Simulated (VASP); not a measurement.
# ReS (F-43m) in VASP: vibrations by perturbation theory with BLYP

Aim: the vibrations by perturbation theory of ReS with BLYP.

Everything below comes from runs of VASP 6.6.1. Logs are shortened: lines on timing, memory, paths and dates and some standing lists are left out, and cuts for length are marked.

### Step 1. The cell of the first run

It takes space group F-43m (No. 216, cubic). The conventional cell has a = 5.328 Å, b = 5.328 Å, c = 5.328 Å, α = 90.00°, β = 90.00°, γ = 90.00°. Re (site symmetry -43m) has 4 S at 2.31 Å within 3.0 Å. S (site symmetry -43m) has 4 Re at 2.31 Å within 3.0 Å.

### Step 2. Vibrations by perturbation theory, BLYP

Input file INCAR:

```
SYSTEM = ReS
AGGAC = 1.0
AGGAX = 1.0
ALDAC = 0.0
ALDAX = 1.0
ALGO = Normal
EDIFF = 1E-8
ENCUT = 520
GGA = B5
IBRION = 8
ISIF = 2
ISMEAR = 1
LASPH = .TRUE.
LCHARG = .TRUE.
LREAL = .FALSE.
LWAVE = .FALSE.
NELM = 80
NSW = 1
PREC = Accurate
SIGMA = 0.2
```

Input file KPOINTS:

```
k-points
0
G
  16 16 16
  0 0 0
```

Input file POSCAR:

```
ReS
1.0
    0.0000000000      2.6639213900      2.6639213900
    2.6639213900      0.0000000000      2.6639213900
    2.6639213900      2.6639213900      0.0000000000
Re S
1 1
Direct
    0.0000000000      0.0000000000      0.0000000000
    0.2500000000      0.2500000000      0.2500000000
```

Potentials or basis: VASP PAW PBE potentials, release 64 (Re, S).

Run with:

```sh
$ cat potpaw_PBE.64/Re/POTCAR potpaw_PBE.64/S/POTCAR > POTCAR
$ mpirun -np 1 vasp_std > vasp.out
```

OUTCAR:

```text
SYSTEM = ReS
   EDIFF = 1E-8
   ENCUT = 520
   GGA = B5
   IBRION = 8
   ISIF = 2
   ISMEAR = 1
   LASPH = .TRUE.
   LREAL = .FALSE.
   NELM = 80
   NSW = 1
   PREC = Accurate

 ion  position               nearest neighbor table
   1  0.000  0.000  0.000-   2 2.31   2 2.31   2 2.31   2 2.31
   2  0.250  0.250  0.250-   1 2.31   1 2.31   1 2.31   1 2.31

  LATTYP: Found a face centered cubic cell.
 ALAT       =     5.3278427800

  Lattice vectors:

 A1 = (   0.0000000000,   2.6639213900,   2.6639213900)
 A2 = (   2.6639213900,   0.0000000000,   2.6639213900)
 A3 = (   2.6639213900,   2.6639213900,   0.0000000000)

Analysis of symmetry for initial positions (statically):
=====================================================================
 Subroutine PRICEL returns:
 Original cell was already a primitive cell.

 Routine SETGRP: Setting up the symmetry group for a
 face centered cubic supercell.

 Subroutine GETGRP returns: Found 24 space group operations
 (whereof 24 operations were pure point group operations)
 out of a pool of 48 trial point group operations.

The static configuration has the point symmetry T_d .

Analysis of symmetry for dynamics (positions and initial velocities):
=====================================================================
 Subroutine PRICEL returns:
 Original cell was already a primitive cell.

 Routine SETGRP: Setting up the symmetry group for a
 face centered cubic supercell.

 Subroutine GETGRP returns: Found 24 space group operations
 (whereof 24 operations were pure point group operations)
 out of a pool of 48 trial point group operations.

The dynamic configuration has the point symmetry T_d .

 Subroutine INISYM returns: Found 24 space group operations
 (whereof 24 operations are pure point group operations),
 and found     1 'primitive' translations

----------------------------------------------------------------------------------------

                                     Primitive cell

  volume of cell :      37.8089

  direct lattice vectors                    reciprocal lattice vectors
     0.000000000  2.663921390  2.663921390    -0.187693226  0.187693226  0.187693226
     2.663921390  0.000000000  2.663921390     0.187693226 -0.187693226  0.187693226
     2.663921390  2.663921390  0.000000000     0.187693226  0.187693226 -0.187693226

  length of vectors
     3.767353759  3.767353759  3.767353759     0.325094204  0.325094204  0.325094204

  position of ions in fractional coordinates (direct lattice)
     0.000000000  0.000000000  0.000000000
     0.250000000  0.250000000  0.250000000

  ion indices of the primitive-cell ions
   primitive index   ion index
                 1           1
                 2           2

----------------------------------------------------------------------------------------

 KPOINTS: k-points

Automatic generation of k-mesh.
 Grid dimensions read from file:
 generate k-points for:   16   16   16

 Generating k-lattice:

  Cartesian coordinates                     Fractional coordinates (reciprocal lattice)
    -0.011730827  0.011730827  0.011730827     0.062500000  0.000000000  0.000000000
     0.011730827 -0.011730827  0.011730827     0.000000000  0.062500000  0.000000000
     0.011730827  0.011730827 -0.011730827     0.000000000  0.000000000  0.062500000

  Length of vectors
     0.020318388  0.020318388  0.020318388

  Shift w.r.t. Gamma in fractional coordinates (k-lattice)
     0.000000000  0.000000000  0.000000000

 Subroutine IBZKPT returns following result:
 ===========================================

 Found    145 irreducible k-points:

 Following reciprocal coordinates:
            Coordinates               Weight
  0.000000  0.000000  0.000000      1.000000
  0.062500  0.000000  0.000000      8.000000
  0.125000  0.000000  0.000000      8.000000
  0.187500  0.000000  0.000000      8.000000
  0.250000  0.000000  0.000000      8.000000
  0.312500  0.000000  0.000000      8.000000
[... 16 lines left out ...]
 -0.125000  0.062500  0.000000     24.000000
 -0.062500  0.062500  0.000000     12.000000
 [... further k-points ...]
   k-points           NKPTS =    145   k-points in BZ     NKDIM =    145   number of bands    NBANDS=     10
   number of dos      NEDOS =    301   number of ions     NIONS =      2
   total plane-waves  NPLWV =  21952
   dimension x,y,z NGX =    28 NGY =   28 NGZ =   28
   dimension x,y,z NGXF=    56 NGYF=   56 NGZF=   56
   ions per type =               1   1
   NGX,Y,Z   is equivalent  to a cutoff of  12.36, 12.36, 12.36 a.u.
   NGXF,Y,Z  is equivalent  to a cutoff of  24.71, 24.71, 24.71 a.u.
 SYSTEM =  ReS
   PREC   = accura    normal or accurate (medium, high low for compatibility)
   ISTART =      0    job   : 0-new  1-cont  2-samecut
   ICHARG =      2    charge: 1-file 2-atom 10-const
   ISPIN  =      1    spin polarized calculation?
   LNONCOLLINEAR =      F non collinear calculations
   LSORBIT =      F    spin-orbit coupling
   LASPH  =      T    aspherical Exc in radial PAW
   ENCUT  =  520.0 eV  38.22 Ry    6.18 a.u.   7.00  7.00  7.00*2*pi/ulx,y,z
   NELM   =     80;   NELMIN=  2; NELMDL= -5     # of ELM steps
   EDIFF  = 0.1E-07   stopping-criterion for ELM
   LREAL  =      F    real-space projection
   EDIFFG = 0.1E-06   stopping-criterion for IOM
   NSW    =      1    number of steps for IOM
   IBRION =      8    ionic relax: 0-MD 1-quasi-New 2-CG
   NFREE  =      0    steps in history (QN), initial steepest desc. (CG)
   ISIF   =      2    stress and relaxation
   ISYM   =      2    0-nonsym 1-usesym 2-fastsym
   POTIM  = 0.5000    time-step for ionic-motion
   TEBEG  =    0.0;   TEEND  =   0.0 temperature during run
   PSTRESS=    0.0 pullay stress
   NELECT =      13.0000    total number of electrons
   NUPDOWN=      -1.0000    fix difference up-down
   EMIN   =  10.00;   EMAX   =-10.00  energy-range for DOS
   EFERMI =   0.00;   METHOD = LEGACY
   ISMEAR =     1;   SIGMA  =   0.20  broadening in eV -4-tet -1-fermi 0-gaus
   EFERMI_NEDOS =   21; number of points for ismear=-14 and -15
   IALGO  =     38    algorithm
   IMIX   =      4    mixing-type and parameters
     AMIX     =   0.40;   BMIX     =  1.00
     AMIX_MAG =   1.60;   BMIX_MAG =  1.00
  volume/ion in A,a.u.               =      18.90       127.57
  Fermi-wavevector in a.u.,A,eV,Ry     =   1.146897  2.167322 17.896743  1.315374
  Thomas-Fermi vector in A             =   2.283580
   LORBIT       =      0    0 simple, 1 ext, 2 COOP (PROOUT), +10 PAW based schemes
   GGA     = B5    functional components
   LHFCALC =     F    Hartree Fock is set to
   AEXX    =    0.0000 exact exchange contribution
   IVDW    =     0    specifies the selected vdW correction
   LEPSILON=     F    determine dielectric tensor
   LRPA    =     F    only Hartree local field effects (RPA)
 non-spin polarized calculation
 Methfessel and Paxton  Order N= 1 SIGMA  =   0.20
  energy-cutoff  :      520.00
  volume of cell :       37.81
 maximum number of plane-waves:      1036
   NGX = 13   NGY = 13   NGZ = 13

--------------------------------------- Ionic step        1  -------------------------------------------

 number of electron      13.0000001 magnetization

 Free energy of the ion-electron system (eV)
  ---------------------------------------------------
  ext. energy  EPLUGINS =         0.00000000
  ---------------------------------------------------
  free energy    TOTEN  =       -13.91192068 eV

  energy without entropy =      -13.90700234  energy(sigma->0) =      -13.91028123

 E-fermi :   6.3190     XC(G=0): -10.2663

 val. band max:        6.3094361255   @ k =  -0.4375   0.4375   0.1250
 cond. band min:       6.3309153901   @ k =  -0.4375   0.5000   0.0625
 fundamental gap:      0.0214792646
 Fermi energy:         6.3189881552

 k-point     1 :       0.0000    0.0000    0.0000
  band No.  band energies     occupation
      1      -9.1784      2.00000
      2       0.3458      2.00000
      3       0.3458      2.00000
      4       0.3458      2.00000
      5       5.2817      2.00000
      6       5.2818      2.00000
      7       7.5323     -0.00000
      8      10.8414      0.00000
      9      10.8414      0.00000
     10      10.8415      0.00000
[... 287 lines left out ...]
 k-point    24 :      -0.0625    0.0625    0.0000
  band No.  band energies     occupation
      1      -9.0932      2.00000
      2       0.2049      2.00000
      3       0.3947      2.00000
      4       0.4117      2.00000
      5       5.1736      2.00000
      6       5.2962      2.00000
      7       7.9269     -0.00000
      8      10.4731      0.00000
      9      10.5734      0.00000
     10      10.9213      0.00000

 [... further k-points ...]

------------------------ aborting loop because EDIFF is reached ----------------------------------------

  FORCE on cell =-STRESS in cart. coord.  units (eV):
  Direction    XX          YY          ZZ          XY          YZ          ZX
  --------------------------------------------------------------------------------------
  -------------------------------------------------------------------------------------
  Total        0.2443387      0.2443387      0.2443387      0.0000000      0.0000000     -0.0000000
  in kB       10.3540119     10.3540119     10.3540119      0.0000000      0.0000000     -0.0000000
  external PRESSURE =      10.3540119 kB  Pullay stress =       0.0000000 kB

 VOLUME and BASIS-vectors are now :
 -----------------------------------------------------------------------------
  energy-cutoff  :      520.00
  volume of cell :       37.81
      direct lattice vectors                 reciprocal lattice vectors
     0.000000000  2.663921390  2.663921390    -0.187693226  0.187693226  0.187693226
     2.663921390  0.000000000  2.663921390     0.187693226 -0.187693226  0.187693226
     2.663921390  2.663921390  0.000000000     0.187693226  0.187693226 -0.187693226

 POSITION                                       TOTAL-FORCE (eV/Angst)
 -----------------------------------------------------------------------------------
      0.00000      0.00000      0.00000         0.000000      0.000000      0.000000
      1.33196      1.33196      1.33196        -0.000000     -0.000000     -0.000000
 -----------------------------------------------------------------------------------
    total drift:                                0.000000      0.000000      0.000000

  FREE ENERGIE OF THE ION-ELECTRON SYSTEM (eV)
  ---------------------------------------------------
  free  energy   TOTEN  =       -13.9119206799 eV

  energy  without entropy=      -13.9070023447  energy(sigma->0) =      -13.91028123

[... ionic steps 2 to 3 ...]

--------------------------------------- Ionic step        4  -------------------------------------------

------------------------ aborting loop because EDIFF is reached ----------------------------------------

[... ionic steps 5 to 6 ...]

--------------------------------------- Ionic step        7  -------------------------------------------

 Free energy of the ion-electron system (eV)
  ---------------------------------------------------
  ---------------------------------------------------
  free energy    TOTEN  =        -0.10636541 eV

  energy without entropy =       -0.10636542

------------------------ aborting loop because EDIFF is reached ----------------------------------------

 INTERNAL STRAIN TENSOR  FOR ION    2  DIRECTION 1   (eV/Angst):
 -----------------------------------------------------------------------------
    -0.00327  0.00000  0.00000
     0.00000  0.00056-15.71711
     0.00000-15.71711  0.00056

 INTERNAL STRAIN TENSOR FOR ION    2 for displacements in x,y,z  (eV/Angst):
          X           Y           Z          XY          YZ          ZX
  --------------------------------------------------------------------------------
  x     0.00000     0.00000     0.00000     0.00000   -15.71711     0.00000
  y    -0.00000     0.00000    -0.00000     0.00000     0.00000   -15.71711
  z     0.00000     0.00000     0.00000   -15.71711     0.00000     0.00000

 SECOND DERIVATIVES (NOT SYMMETRIZED)
 ------------------------------------
               1X          1Y          1Z          2X          2Y          2Z
  1X   -14.749563    0.000000    0.000000   14.749563    0.000000    0.000000
  1Y     0.000000  -14.749563    0.000000    0.000000   14.749563    0.000000
  1Z     0.000000    0.000000  -14.749563    0.000000    0.000000   14.749563
  2X    14.754242    0.000000    0.000000  -14.754242    0.000000    0.000000
  2Y     0.000000   14.754242    0.000000    0.000000  -14.754242    0.000000
  2Z     0.000000    0.000000   14.754242    0.000000    0.000000  -14.754242

 Eigenvectors and eigenvalues of the dynamical matrix
 ----------------------------------------------------

   1 f  =   11.480972 THz    72.137077 2PiTHz  382.964017 cm-1    47.481465 meV
             X         Y         Z           dx          dy          dz
      0.000000  0.000000  0.000000     0.000000   -0.361268   -0.127880
      1.331961  1.331961  1.331961    -0.000000    0.870712    0.308210
[... 21 lines left out ...]
   6 f/i=    0.000644 THz     0.004049 2PiTHz    0.021497 cm-1     0.002665 meV
             X         Y         Z           dx          dy          dz
      0.000000  0.000000  0.000000     0.912667   -0.140517    0.020637
      1.331961  1.331961  1.331961     0.378676   -0.058302    0.008563

--------------------------------------------------------------------------------------------------------

 ELASTIC MODULI CONTR FROM IONIC RELAXATION (kBar)
 Direction    XX          YY          ZZ          XY          YZ          ZX
 --------------------------------------------------------------------------------
 XX          -0.0000     -0.0000     -0.0000      0.0000     -0.0000     -0.0000
 YY          -0.0000     -0.0000      0.0000      0.0000     -0.0000      0.0000
 ZZ          -0.0000      0.0000     -0.0000     -0.0000     -0.0000     -0.0000
 XY           0.0000      0.0000     -0.0000   -657.1259     -0.0000     -0.0000
 YZ          -0.0000     -0.0000     -0.0000     -0.0000   -657.1259      0.0000
 ZX          -0.0000      0.0000     -0.0000     -0.0000      0.0000   -657.1259
 --------------------------------------------------------------------------------
```

Wall time 17 min (1 thread of AMD EPYC 9R45 (Zen 5), shared host); peak memory 0.6 GiB.

What came out:

```yaml
Highest_phonon_frequency_at_Γ_LO-TO_splitting_left_out: 383 cm⁻¹
```

Phonon frequencies in cm⁻¹ (negative: imaginary):
| q point | frequencies |
| --- | --- |
| (0.000, 0.000, 0.000) | 0 0 0 383 383 383 |

Caveat: the cell wasn't relaxed at this level first, which shifts response properties; the PAW data sets were made with another functional, which shifts forces and pressure a little; spin-orbit coupling is left out, which moves the levels of the heavy elements.
